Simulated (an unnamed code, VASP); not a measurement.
## WO2 in two plane-wave programs

Wanted: the spread between two codes on one cell, functional and k mesh. The cell is taken from a series of runs on this material, whose earlier steps may have relaxed, scaled, displaced or heated it; both programs get it as it stands.

Method: plane waves, with VASP 6.6.1 beside it; LDA, in the unnamed code.

## Step 1: The structure

The cell holds 3 atoms: 1 W and 2 O. Cell: a = 2.932 Å, b = 2.932 Å, c = 28.700 Å, α = 90.0°, β = 90.0°, γ = 120.0°. Vacuum lies along c.

Coordinates:

```xyz
3
Lattice="2.9324 0.0000 0.0000 -1.4662 2.5395 0.0000 0.0000 0.0000 28.7000" Properties=species:S:1:pos:R:3
W     0.0000    1.6930   10.0000
O     1.4662    0.8465   11.1808
O     1.4662    0.8465    8.8192
```

## Step 2: VASP: zone-centre phonons, LDA

Second derivatives magnify differences that forces hide, and they need a tight electronic threshold.

Lines of VASP's logs that name or quote its potential files are left out.

INCAR

```
SYSTEM = WO2
PREC = Accurate
ENCUT = 600
EDIFF = 1E-08
NELM = 120
ISMEAR = 0
SIGMA = 0.01
LREAL = .FALSE.
ALGO = Normal
GGA = PW92
NBANDS = 15
LASPH = .TRUE.
LORBIT = 11
LWAVE = .FALSE.
LCHARG = .FALSE.
ISIF = 2
IBRION = 8
GGA_COMPAT = .FALSE.
EFERMI = MIDGAP
NELMDL = -8
KPAR = 2
```

POSCAR

```
WO2
1.0
    2.9323622913      0.0000000000      0.0000000000
   -1.4661811456      2.5395002374      0.0000000000
    0.0000000000      0.0000000000     28.7000000000
W O
1 2
Direct
    0.3333333333      0.6666666667      0.3484320557
    0.6666666666      0.3333333334      0.3895753951
    0.6666666666      0.3333333334      0.3072887164
```

KPOINTS

```
Automatic mesh
0
Gamma
12 12 1
0 0 0
```

PAW data sets: W and O (LDA family, release 64).

The run is started by

```bash
mpirun -np 2 vasp_std
```

Numbers of over 12 decimals in the logs are rounded to 6 here.

Output:

```text
[banner, memory and clock lines left out]
running    2 mpi-ranks, on    1 nodes
 distrk:  each k-point on    1 cores,    2 groups
 distr:  one band on    1 cores,    1 groups

 POSCAR found type information on POSCAR W O
 POSCAR found :  2 types and       3 ions
|                                                                             |
|               ----> ADVICE to this user running VASP <----                  |
|                                                                             |
|     You enforced a specific xc type in the INCAR file but a different       |
|     [... a line on the potential file left out ...]
|     I HOPE YOU KNOW WHAT YOU ARE DOING!                                     |
|                                                                             |

 LDA part: xc-table for (Slater(with rela. corr.)+PW92), standard interpolation
 POSCAR, INCAR and KPOINTS ok, starting setup
 FFT: planning ... GRIDC
 FFT: planning ... GRID_SOFT
 FFT: planning ... GRID
 WAVECAR not read
 entering main loop
       N       E                     dE             d eps       ncg     rms          rms(c)
DAV:   1     0.174228902832E+03    0.17423E+03   -0.69843E+03   578   0.982E+02
DAV:   2    -0.115562409207E+02   -0.18579E+03   -0.17148E+03   995   0.206E+02
DAV:   3    -0.357616779994E+02   -0.24205E+02   -0.23991E+02   815   0.988E+01
DAV:   4    -0.361658220810E+02   -0.40414E+00   -0.40278E+00   697   0.153E+01
DAV:   5    -0.361716460989E+02   -0.58240E-02   -0.57961E-02   738   0.156E+00
DAV:   6    -0.361717656825E+02   -0.11958E-03   -0.11958E-03   703   0.227E-01
DAV:   7    -0.361717686849E+02   -0.30025E-05   -0.30024E-05   794   0.307E-02
DAV:   8    -0.361717687923E+02   -0.10734E-06   -0.10737E-06   711   0.552E-03    0.359E+01
DAV:   9    -0.318198438969E+02    0.43519E+01   -0.18372E+01   752   0.367E+01    0.113E+01
DAV:  10    -0.314960365751E+02    0.32381E+00   -0.36725E+00   689   0.189E+01    0.116E+01
DAV:  11    -0.312697079449E+02    0.22633E+00   -0.59301E-01   805   0.801E+00    0.347E+00
DAV:  12    -0.312534092073E+02    0.16299E-01   -0.59079E-02   710   0.255E+00    0.826E-01
DAV:  13    -0.312534234550E+02   -0.14248E-04   -0.23528E-03   829   0.371E-01    0.341E-01
DAV:  14    -0.312533536907E+02    0.69764E-04   -0.84282E-04   822   0.253E-01    0.124E-01
[...]
DAV:  21    -0.312536174618E+02   -0.24238E-05   -0.74177E-08   710   0.112E-03    0.135E-03
DAV:  22    -0.312536183304E+02   -0.86861E-06   -0.18444E-08   660   0.501E-04    0.425E-04
DAV:  23    -0.312536186541E+02   -0.32370E-06   -0.10913E-08   622   0.354E-04    0.403E-05
DAV:  24    -0.312536187294E+02   -0.75293E-07   -0.92953E-10   558   0.142E-04    0.446E-05
DAV:  25    -0.312536188331E+02   -0.10369E-06   -0.12370E-09   551   0.143E-04    0.183E-04
DAV:  26    -0.312536188598E+02   -0.26676E-07   -0.47189E-11   649   0.637E-05    0.230E-05
DAV:  27    -0.312536188925E+02   -0.32755E-07   -0.39576E-11   446   0.628E-05    0.477E-05
DAV:  28    -0.312536189015E+02   -0.89790E-08    0.40734E-11   565   0.306E-05
   1 F= -.31253619E+02 E0= -.31253619E+02  d E =-.341835E-61
 Linear response reoptimize wavefunctions to high precision
DAV:   1    -0.312536189103E+02   -0.88453E-08    0.25797E-11   467   0.270E-05
DAV:   2    -0.312536189103E+02    0.50932E-10    0.44202E-11   593   0.589E-06
 Linear response DOF=           4
 Linear response progress:
  Degree of freedom:   1/  4
       N       E                     dE             d eps       ncg     rms          rms(c)
RMM:   1    -0.107014723080E+00   -0.10701E+00   -0.81655E-02  4779   0.194E+00
RMM:   2    -0.102725595804E+00    0.42891E-02   -0.27129E-03  3425   0.406E-01    0.324E-01
RMM:   3    -0.101916519804E+00    0.80908E-03   -0.19257E-04  3418   0.109E-01    0.195E-01
RMM:   4    -0.101579280215E+00    0.33724E-03   -0.45864E-04  3448   0.149E-01    0.171E-02
RMM:   5    -0.101644511212E+00   -0.65231E-04   -0.12907E-05  3516   0.218E-02    0.300E-03
RMM:   6    -0.101646823862E+00   -0.23126E-05    0.10303E-06  3660   0.262E-03    0.403E-04
RMM:   7    -0.101645272768E+00    0.15511E-05    0.73883E-07  3835   0.754E-04    0.232E-04
RMM:   8    -0.101645455409E+00   -0.18264E-06    0.74607E-08  3897   0.176E-04    0.688E-05
RMM:   9    -0.101645592019E+00   -0.13661E-06   -0.15676E-08  3820   0.750E-05    0.150E-05
RMM:  10    -0.101645520637E+00    0.71382E-07    0.15537E-08  3825   0.263E-05    0.399E-06
RMM:  11    -0.101645525788E+00   -0.51508E-08   -0.29889E-08  3713   0.709E-06    0.102E-06
 first order change of Fermi-energy  -0.32230E-03
 force on displaced ion       1 direction 1 : -20.407   0.001   0.000
 Linear response progress:
  Degree of freedom:   2/  4
       N       E                     dE             d eps       ncg     rms          rms(c)
RMM:   1    -0.165478738708E+00   -0.16548E+00   -0.61898E-02  1495   0.239E+00
RMM:   2    -0.151247939865E+00    0.14231E-01   -0.69933E-03   912   0.649E-01    0.229E-01
RMM:   3    -0.149250730147E+00    0.19972E-02   -0.26784E-03   931   0.332E-01    0.102E-01
RMM:   4    -0.148711649896E+00    0.53908E-03   -0.78824E-04   932   0.132E-01    0.689E-02
RMM:   5    -0.148596171352E+00    0.11548E-03   -0.48793E-04   936   0.140E-01    0.233E-02
RMM:   6    -0.148691268781E+00   -0.95097E-04   -0.21525E-05   939   0.379E-02    0.373E-03
RMM:   7    -0.148685072144E+00    0.61966E-05   -0.29634E-06   922   0.944E-03    0.171E-03
RMM:   8    -0.148688358747E+00   -0.32866E-05   -0.50715E-06   976   0.897E-03    0.103E-03
RMM:   9    -0.148690204323E+00   -0.18456E-05   -0.99241E-07   960   0.312E-03    0.393E-04
RMM:  10    -0.148690146460E+00    0.57864E-07   -0.52104E-07  1026   0.181E-03    0.217E-04
RMM:  11    -0.148690611698E+00   -0.46524E-06   -0.36150E-07  1056   0.148E-03    0.946E-05
RMM:  12    -0.148690799934E+00   -0.18824E-06   -0.15018E-07  1041   0.577E-04    0.683E-05
RMM:  13    -0.148690810035E+00   -0.10102E-07   -0.11769E-09  1041   0.349E-04    0.296E-05
RMM:  14    -0.148690773822E+00    0.36213E-07   -0.80880E-08  1033   0.141E-04    0.236E-05
RMM:  15    -0.148690783430E+00   -0.96080E-08    0.53132E-09  1025   0.160E-04    0.105E-05
 first order change of Fermi-energy   0.75686E-04
 force on displaced ion       1 direction 3 :  -0.000  -0.000 -42.122
 Linear response progress:
  Degree of freedom:   3/  4
       N       E                     dE             d eps       ncg     rms          rms(c)
RMM:   1    -0.350458926420E+00   -0.35046E+00    0.28321E-01  4615   0.430E+00
RMM:   2    -0.343592904463E+00    0.68660E-02   -0.68074E-03  3295   0.667E-01    0.257E-01
RMM:   3    -0.344573775078E+00   -0.98087E-03   -0.43176E-04  3143   0.145E-01    0.147E-01
RMM:   4    -0.346024925151E+00   -0.14512E-02   -0.32612E-04  3009   0.127E-01    0.191E-02
RMM:   5    -0.345851098108E+00    0.17383E-03   -0.15267E-05  3474   0.269E-02    0.327E-03
RMM:   6    -0.345793824860E+00    0.57273E-04   -0.64643E-07  3448   0.599E-03    0.807E-04
RMM:   7    -0.345796418521E+00   -0.25937E-05   -0.34474E-08  3764   0.152E-03    0.249E-04
RMM:   8    -0.345797161517E+00   -0.74300E-06   -0.13543E-08  3994   0.285E-04    0.837E-05
RMM:   9    -0.345797668243E+00   -0.50673E-06    0.29688E-09  3905   0.783E-05    0.389E-05
RMM:  10    -0.345797889238E+00   -0.22099E-06    0.42291E-08  3858   0.354E-05    0.663E-06
RMM:  11    -0.345797886719E+00    0.25187E-08    0.15049E-08  3948   0.112E-05    0.269E-06
 first order change of Fermi-energy   0.12974E-03
 force on displaced ion       2 direction 1 : -11.105   0.001   0.001
 Linear response progress:
  Degree of freedom:   4/  4
       N       E                     dE             d eps       ncg     rms          rms(c)
RMM:   1    -0.411558070489E+00   -0.41156E+00    0.23627E-01  1074   0.423E+00
RMM:   2    -0.398345849186E+00    0.13212E-01   -0.76091E-03   871   0.699E-01    0.548E-01
RMM:   3    -0.398521178781E+00   -0.17533E-03   -0.28585E-03   945   0.363E-01    0.281E-01
RMM:   4    -0.399130064269E+00   -0.60889E-03   -0.91271E-04   955   0.171E-01    0.193E-01
RMM:   5    -0.399435803730E+00   -0.30574E-03   -0.60530E-04   952   0.166E-01    0.233E-02
RMM:   6    -0.399198065613E+00    0.23774E-03   -0.37492E-05   936   0.419E-02    0.907E-03
RMM:   7    -0.399148629736E+00    0.49436E-04   -0.31283E-06   959   0.117E-02    0.167E-03
RMM:   8    -0.399125714172E+00    0.22916E-04   -0.29548E-07   940   0.247E-03    0.107E-03
RMM:   9    -0.399104134141E+00    0.21580E-04   -0.75429E-07   951   0.337E-03    0.524E-04
RMM:  10    -0.399087788287E+00    0.16346E-04   -0.87754E-07  1017   0.307E-03    0.200E-04
RMM:  11    -0.399084766591E+00    0.30217E-05   -0.75048E-08  1012   0.794E-04    0.120E-04
RMM:  12    -0.399082275011E+00    0.24916E-05   -0.40907E-08  1059   0.676E-04    0.680E-05
RMM:  13    -0.399080900090E+00    0.13749E-05   -0.67036E-08  1068   0.408E-04    0.353E-05
RMM:  14    -0.399080150748E+00    0.74934E-06   -0.12346E-07  1048   0.204E-04    0.195E-05
RMM:  15    -0.399079713217E+00    0.43753E-06   -0.14905E-07  1055   0.201E-04    0.951E-06
RMM:  16    -0.399079568236E+00    0.14498E-06   -0.16454E-07  1016   0.745E-05    0.516E-06
RMM:  17    -0.399079449324E+00    0.11891E-06   -0.13589E-08  1012   0.560E-05    0.278E-06
RMM:  18    -0.399079404128E+00    0.45196E-07   -0.32717E-08  1013   0.560E-05    0.137E-06
RMM:  19    -0.399079407861E+00   -0.37329E-08    0.23731E-09   943   0.133E-05    0.107E-06
 first order change of Fermi-energy  -0.15725E+01
 force on displaced ion       2 direction 3 :  -0.000   0.000 -25.852
 Linear response finished
```

OUTCAR, selected parts (step 2):

```text
ion  position               nearest neighbor table
   1  0.333  0.667  0.348-   3 2.06   3 2.06   3 2.06   2 2.06   2 2.06   2 2.06
   2  0.667  0.333  0.390-   1 2.06   1 2.06   1 2.06
   3  0.667  0.333  0.307-   1 2.06   1 2.06   1 2.06

  LATTYP: Found a hexagonal cell.
 ALAT       =     2.9323622913
 C/A-ratio  =     9.7873308783

 Subroutine GETGRP returns: Found 12 space group operations
 (whereof  6 operations were pure point group operations)

The static configuration has the point symmetry C_3v.
 The point group associated with its full space group is D_3h.

 Found     19 irreducible k-points:

   k-points           NKPTS =     19   k-points in BZ     NKDIM =     19   number of bands    NBANDS=     15

   dimension x,y,z NGX =    24 NGY =   24 NGZ =  240
   dimension x,y,z NGXF=    48 NGYF=   48 NGZF=  480

   ENCUT  =  600.0 eV  44.10 Ry    6.64 a.u.   5.86  5.86 57.32*2*pi/ulx,y,z

   NELECT =      18.0000    total number of electrons

 k-points in reciprocal lattice and weights: Automatic mesh
   0.00000000  0.00000000  0.00000000       0.007
   0.08333333  0.00000000  0.00000000       0.042
   0.16666667  0.00000000  0.00000000       0.042
   0.25000000 -0.00000000  0.00000000       0.042
   0.33333333  0.00000000  0.00000000       0.042
   0.41666667  0.00000000  0.00000000       0.042
   0.50000000 -0.00000000  0.00000000       0.021
   0.08333333  0.08333333  0.00000000       0.042
   0.16666667  0.08333333  0.00000000       0.083
[...]
0.33333333  0.25000000  0.00000000       0.083
   0.33333333  0.33333333  0.00000000       0.014

 average (electrostatic) potential at core
       1 -52.5399       2 -82.2635       3 -82.2635

  Total       -7.0800201     -7.0800201      0.1142679     -0.0000000     -0.0000000      0.0000000
  in kB      -53.0758909    -53.0758909      0.8566178     -0.0000000     -0.0000000      0.0000000
  external PRESSURE =     -35.0983880 kB  Pullay stress =       0.0000000 kB

  energy-cutoff  :      600.00
  volume of cell :      213.72
      direct lattice vectors                 reciprocal lattice vectors
     2.932362291  0.000000000  0.000000000     0.341021982  0.196889133  0.000000000
    -1.466181146  2.539500237  0.000000000     0.000000000  0.393778266  0.000000000
     0.000000000  0.000000000 28.700000000     0.000000000  0.000000000  0.034843206

 POSITION                                       TOTAL-FORCE (eV/Angst)
 -----------------------------------------------------------------------------------
     -0.00000      1.69300     10.00000        -0.000000      0.000000      0.000000
      1.46618      0.84650     11.18081         0.000000     -0.000000      0.084654
      1.46618      0.84650      8.81919         0.000000     -0.000000     -0.084654
 -----------------------------------------------------------------------------------
    total drift:                                0.000001     -0.000000      0.000044

 Eigenvectors and eigenvalues of the dynamical matrix
 ----------------------------------------------------

   1 f  =   21.632673 THz   135.922093 2PiTHz  721.588301 cm-1    89.465507 meV
             X         Y         Z           dx          dy          dz
     -0.000000  1.693000 10.000000    -0.000000   -0.000000    0.000000
      1.466181  0.846500 11.180814    -0.000000   -0.000000   -0.707107
      1.466181  0.846500  8.819186     0.000000    0.000000    0.707107

   2 f  =   19.437089 THz   122.126831 2PiTHz  648.351493 cm-1    80.385304 meV
             X         Y         Z           dx          dy          dz
     -0.000000  1.693000 10.000000    -0.000000   -0.000000    0.384983
      1.466181  0.846500 11.180814    -0.000000   -0.000000   -0.652606
      1.466181  0.846500  8.819186     0.000000    0.000000   -0.652606

   3 f  =   13.548820 THz    85.129748 2PiTHz  451.939997 cm-1    56.033393 meV
             X         Y         Z           dx          dy          dz
     -0.000000  1.693000 10.000000     0.000000    0.000000   -0.000000
      1.466181  0.846500 11.180814    -0.328000   -0.626431    0.000000
      1.466181  0.846500  8.819186     0.328000    0.626431   -0.000000

   4 f  =   13.548820 THz    85.129748 2PiTHz  451.939997 cm-1    56.033393 meV
             X         Y         Z           dx          dy          dz
     -0.000000  1.693000 10.000000     0.000000   -0.000000    0.000000
      1.466181  0.846500 11.180814    -0.626431    0.328000   -0.000000
      1.466181  0.846500  8.819186     0.626431   -0.328000    0.000000

   5 f  =   13.520991 THz    84.954893 2PiTHz  451.011717 cm-1    55.918301 meV
             X         Y         Z           dx          dy          dz
     -0.000000  1.693000 10.000000    -0.178685   -0.341259   -0.000000
      1.466181  0.846500 11.180814     0.302690    0.578088    0.000000
      1.466181  0.846500  8.819186     0.302690    0.578088   -0.000000

   6 f  =   13.520991 THz    84.954893 2PiTHz  451.011717 cm-1    55.918301 meV
             X         Y         Z           dx          dy          dz
     -0.000000  1.693000 10.000000     0.341259   -0.178685   -0.000000
      1.466181  0.846500 11.180814    -0.578088    0.302690   -0.000000
      1.466181  0.846500  8.819186    -0.578088    0.302690   -0.000000

   7 f/i=    0.001072 THz     0.006733 2PiTHz    0.035747 cm-1     0.004432 meV
             X         Y         Z           dx          dy          dz
     -0.000000  1.693000 10.000000     0.000000   -0.000000    0.922924
      1.466181  0.846500 11.180814     0.000000   -0.000000    0.272224
      1.466181  0.846500  8.819186     0.000000   -0.000000    0.272224

   8 f/i=    0.002561 THz     0.016092 2PiTHz    0.085430 cm-1     0.010592 meV
             X         Y         Z           dx          dy          dz
     -0.000000  1.693000 10.000000    -0.884585   -0.262914    0.000000
      1.466181  0.846500 11.180814    -0.261095   -0.077602    0.000000
      1.466181  0.846500  8.819186    -0.261095   -0.077602    0.000000

   9 f/i=    0.002561 THz     0.016092 2PiTHz    0.085430 cm-1     0.010592 meV
             X         Y         Z           dx          dy          dz
     -0.000000  1.693000 10.000000    -0.262914    0.884585    0.000000
      1.466181  0.846500 11.180814    -0.077602    0.261095    0.000000
      1.466181  0.846500  8.819186    -0.077602    0.261095    0.000000

 ELASTIC MODULI CONTR FROM IONIC RELAXATION (kBar)
 Direction    XX          YY          ZZ          XY          YZ          ZX
 --------------------------------------------------------------------------------
 XX         -56.5326    -54.6247   -188.0151     -0.0000      0.0000      0.0000
 YY         -54.6247    -56.5326   -188.0151     -0.0000      0.0000      0.0000
 ZZ        -188.0151   -188.0151   -636.0297     -0.0000      0.0000      0.0000
 XY          -0.0000     -0.0000     -0.0000     -0.9540      0.0000      0.0000
 YZ           0.0000      0.0000      0.0000      0.0000   -219.6914     -0.0000
 ZX           0.0000      0.0000      0.0000      0.0000     -0.0000   -285.8266
 --------------------------------------------------------------------------------
```

This run has no spin polarisation, so a moment on W, if there is one, isn't seen. The gap is read on the k-mesh alone, so it is an upper bound where the band edges lie off the mesh. The data set W keeps the semicore shell frozen, which is cheaper and a little less accurate.

(Continued in part 2 of 2.)

[Lines on the potential files, build, host, timing and source positions are cut from VASP's logs without a mark.]

[Logs are printed without paths, hosts, clocks, repeated set-up lines and the standing remarks that a program may print on its own settings, such as how far it seeks lower states.]

[Hosts, paths, dates, database ids (printed as entryN), source tags and the programs' standing remarks are cut or masked in the printed files.]

[VASP runs that did not converge can be left out without a line of their own.]
